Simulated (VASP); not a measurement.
All values below come from PBE GGA, VASP's PBE PAW potentials (set 64) (plane waves; VASP 6.6.1).

Input for VASP

### POSCAR
```
Ti3Al
1
    5.6252740000     0.0000000000     0.0000000000
   -2.8126370000     4.8716300000     0.0000000000
    0.0000000000     0.0000000000     4.5319190000
Ti Al
6 2
Direct
  0.8299000000   0.6598000000   0.2500000000
  0.1701000000   0.3402000000   0.7500000000
  0.1701000000   0.8299000000   0.7500000000
  0.8299000000   0.1701000000   0.2500000000
  0.3402000000   0.1701000000   0.2500000000
  0.6598000000   0.8299000000   0.7500000000
  0.3333330000   0.6666670000   0.2500000000
  0.6666670000   0.3333330000   0.7500000000
```

### KPOINTS
```
Automatic mesh
0
gamma
2 2 2
0 0 0
```

INCAR:
```
! general
SYSTEM   =  Ti3Al
PREC     =  Accurate
ENCUT    =  300
LREAL    =  .FALSE.
LASPH    =  .TRUE.

! electronic loop
EDIFF    =  1E-6
NELM     =  100
ALGO     =  Normal
LMAXMIX  =  4

! smearing
ISMEAR   =  -1
SIGMA    =  0.1

! functional
GGA      =  PE

! ions
ISIF     =  2

! output
LWAVE    =  .FALSE.
LCHARG   =  .FALSE.
```

POTCAR, in this order: Ti_sv Al (PBE.64 set). Program: vasp_std.

At this cut-off the stress carries a Pulay error, which pulls relaxed volumes low. Gaps are read on the run's mesh, which can miss a band edge.

Question: Predict the energy per atom (σ→0), pressure, largest force, band gap (on the k-mesh).

Answer: 
The energy per atom (σ→0) is -6.994 eV/atom. The band gap (on the k-mesh) is none (metal, semimetal or under 0.01 eV) and the pressure comes out as 9.79 GPa. The largest force is 0.284 eV/Å.

### OSZICAR
```
...
DAV:   8    -0.561072843142E+02   -0.21402E-01   -0.51680E-01   444   0.422E+00    0.129E+00
DAV:   9    -0.561005671852E+02    0.67171E-02   -0.16887E-01   472   0.258E+00    0.533E-01
DAV:  10    -0.561001465338E+02    0.42065E-03   -0.24008E-02   488   0.101E+00    0.150E-01
DAV:  11    -0.561003386586E+02   -0.19212E-03   -0.92379E-04   544   0.196E-01    0.548E-02
DAV:  12    -0.561003174388E+02    0.21220E-04   -0.15150E-04   536   0.700E-02    0.151E-02
DAV:  13    -0.561003135416E+02    0.38972E-05   -0.22459E-05   472   0.386E-02    0.488E-03
DAV:  14    -0.561003133703E+02    0.17131E-06   -0.30207E-06   346   0.114E-02
   1 F= -.56100313E+02 E0= -.55952050E+02  d E =-.296527E+00
```

The structure comes from a computed database's Ti3Al entry, with the cell scaled down from its equilibrium size, so a positive pressure is expected; how it stands against other phases isn't given here. The cell was not relaxed at this level. The k-mesh is coarse (spacing up to 0.69 per Å, 2π included), so the numbers may not be converged in it. The run is one of a series of settings (KPOINTS 2×2×2 Γ-centred mesh against the base run), some of them coarse on purpose.
